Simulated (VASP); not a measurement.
Method: PBE GGA, VASP's PBE PAW potentials (set 64) (plane waves; VASP).

VASP input:

INCAR:
```
SYSTEM  =  MgSe
PREC  =  Accurate; ENCUT  =  500; LREAL  =  .False.
LASPH  =  .True.
EDIFF  =  1E-6; NELM  =  100; ALGO  =  Normal
LMAXMIX  =  4
ISMEAR  =  0; SIGMA  =  0.05
GGA  =  PE
IBRION  =  2; NSW  =  40; ISIF  =  3
EDIFFG  =  -0.02; PSTRESS  =  300
LWAVE  =  .False.; LCHARG  =  .False.
```

**KPOINTS**
```
Regular mesh
0
gamma
9 9 9
```

POSCAR:
```
MgSe
1.0
  0.0000000000   2.5662309077   2.5662309077
  2.5662309077   0.0000000000   2.5662309077
  2.5662309077   2.5662309077   0.0000000000
Mg Se
1 1
Cartesian
  0.0000000000   0.0000000000   0.0000000000
  2.5662309077   2.5662309077   2.5662309077
```

POTCAR, in this order: Mg Se (PBE.64 set). Program: vasp_std.

What VASP printed:

OSZICAR:
```
       N       E                     dE             d eps       ncg     rms          rms(c)
DAV:   1     0.246141290634E+02    0.24614E+02   -0.36390E+03   560   0.790E+02
DAV:   2    -0.648287553498E+01   -0.31097E+02   -0.29608E+02   712   0.107E+02
DAV:   3    -0.733002343973E+01   -0.84715E+00   -0.84715E+00   704   0.238E+01
DAV:   4    -0.733192855708E+01   -0.19051E-02   -0.19051E-02   928   0.123E+00
DAV:   5    -0.733192933905E+01   -0.78197E-06   -0.78197E-06   720   0.222E-02    0.342E+00
DAV:   6    -0.712161528132E+01    0.21031E+00   -0.38574E-01   584   0.316E+00    0.228E+00
DAV:   7    -0.708236268704E+01    0.39253E-01   -0.20874E-01   704   0.245E+00    0.103E+00
DAV:   8    -0.708254604656E+01   -0.18336E-03   -0.63994E-03   616   0.608E-01    0.195E-01
DAV:   9    -0.708253597953E+01    0.10067E-04   -0.71673E-05   848   0.745E-02    0.104E-01
DAV:  10    -0.708255142340E+01   -0.15444E-04   -0.65882E-05   696   0.527E-02    0.316E-02
DAV:  11    -0.708254780174E+01    0.36217E-05   -0.15084E-05   664   0.199E-02    0.853E-03
DAV:  12    -0.708254798611E+01   -0.18437E-06   -0.12114E-06   424   0.686E-03
   1 F= -.75365340E+00 E0= -.75365340E+00  d E =-.753653E+00
       N       E                     dE             d eps       ncg     rms          rms(c)
DAV:   1    -0.661353920312E+01    0.46901E+00   -0.12647E+01   736   0.242E+01    0.531E+00
DAV:   2    -0.617165183307E+01    0.44189E+00   -0.76112E-01   584   0.528E+00    0.171E+00
DAV:   3    -0.607375350351E+01    0.97898E-01   -0.39696E-01   592   0.352E+00    0.131E+00
DAV:   4    -0.607333312312E+01    0.42038E-03   -0.42749E-03   568   0.560E-01    0.294E-01
DAV:   5    -0.607286127958E+01    0.47184E-03   -0.22402E-03   592   0.279E-01    0.486E-02
DAV:   6    -0.607284453053E+01    0.16749E-04   -0.27919E-05   648   0.580E-02    0.381E-02
DAV:   7    -0.607284368227E+01    0.84826E-06   -0.14051E-06   616   0.783E-03
   2 F= -.67597390E+00 E0= -.67597390E+00  d E =0.776795E-01
       N       E                     dE             d eps       ncg     rms          rms(c)
DAV:   1    -0.694044899227E+01   -0.86760E+00   -0.40640E+00   648   0.125E+01    0.250E+00
DAV:   2    -0.678728135595E+01    0.15317E+00   -0.29927E-01   600   0.331E+00    0.963E-01
DAV:   3    -0.675594050110E+01    0.31341E-01   -0.14463E-01   560   0.207E+00    0.481E-01
DAV:   4    -0.675579376791E+01    0.14673E-03   -0.82779E-04   592   0.260E-01    0.360E-01
DAV:   5    -0.675561867533E+01    0.17509E-03   -0.36352E-04   680   0.172E-01    0.320E-02
DAV:   6    -0.675561563887E+01    0.30365E-05   -0.47521E-06   696   0.192E-02    0.230E-02
DAV:   7    -0.675561598002E+01   -0.34114E-06   -0.14108E-06   360   0.740E-03
   3 F= -.82632610E+00 E0= -.82632610E+00  d E =-.726727E-01
       N       E                     dE             d eps       ncg     rms          rms(c)
DAV:   1    -0.674751526832E+01    0.81004E-02   -0.91196E-04   712   0.192E-01    0.377E-02
DAV:   2    -0.674748214551E+01    0.33123E-04   -0.64574E-05   576   0.481E-02    0.134E-02
DAV:   3    -0.674747590407E+01    0.62414E-05   -0.31161E-05   584   0.305E-02    0.893E-03
DAV:   4    -0.674747601625E+01   -0.11218E-06   -0.20335E-07   312   0.402E-03
   4 F= -.82636466E+00 E0= -.82636466E+00  d E =-.727113E-01
```

File OUTCAR:
```
------------------------ aborting loop because EDIFF is reached ----------------------------------------
  FORCE on cell =-STRESS in cart. coord.  units (eV):
  Direction    XX          YY          ZZ          XY          YZ          ZX
  --------------------------------------------------------------------------------------
  Total        5.9162976      5.9162976      5.9162976     -0.0000000     -0.0000000      0.0000000
  in kB      299.7561066    299.7561066    299.7561066     -0.0000000     -0.0000000      0.0000000
  external PRESSURE =      -0.2438934 kB  Pullay stress =     300.0000000 kB
  volume of cell :       31.62
      direct lattice vectors                 reciprocal lattice vectors
    -0.000000000  2.509887102  2.509887102    -0.199212148  0.199212148  0.199212148
     2.509887102  0.000000000  2.509887102     0.199212148 -0.199212148  0.199212148
     2.509887102  2.509887102  0.000000000     0.199212148  0.199212148 -0.199212148
 POSITION                                       TOTAL-FORCE (eV/Angst)
 -----------------------------------------------------------------------------------
      2.50989      2.50989      5.01977         0.000000      0.000000      0.000000
      2.50989      2.50989      2.50989        -0.000000     -0.000000     -0.000000
 -----------------------------------------------------------------------------------
    total drift:                                0.000000      0.000000     -0.000000
  FREE ENERGIE OF THE ION-ELECTRON SYSTEM (eV)
  ---------------------------------------------------
  free  energy   TOTEN  =        -6.7474760162 eV

  energy  without entropy=       -6.7474760162  energy(sigma->0) =       -6.74747602
  enthalpy is  TOTEN    =        -0.8263646640 eV   P V=        5.9211113522

 reached required accuracy - stopping structural energy minimisation
```
(Selected blocks of OUTCAR.)

File CONTCAR:
```
MgSe
   1.00000000000000
    -0.0000000000000000    2.5098871022667546    2.5098871022667546
     2.5098871022667546    0.0000000000000000    2.5098871022667546
     2.5098871022667546    2.5098871022667546    0.0000000000000000
  Mg              Se
     1     1
Direct
     1.0000000000000000    1.0000000000000000    0.0000000000000000
     0.5000000000000000    0.5000000000000000    0.5000000000000000
```

Energy and stress use the plane-wave basis of the starting cell.

The compound is MgSe in the rock salt structure. This run relaxes it under an external pressure of 30 GPa. Symmetry was kept, so distortions that lower it aren't found.
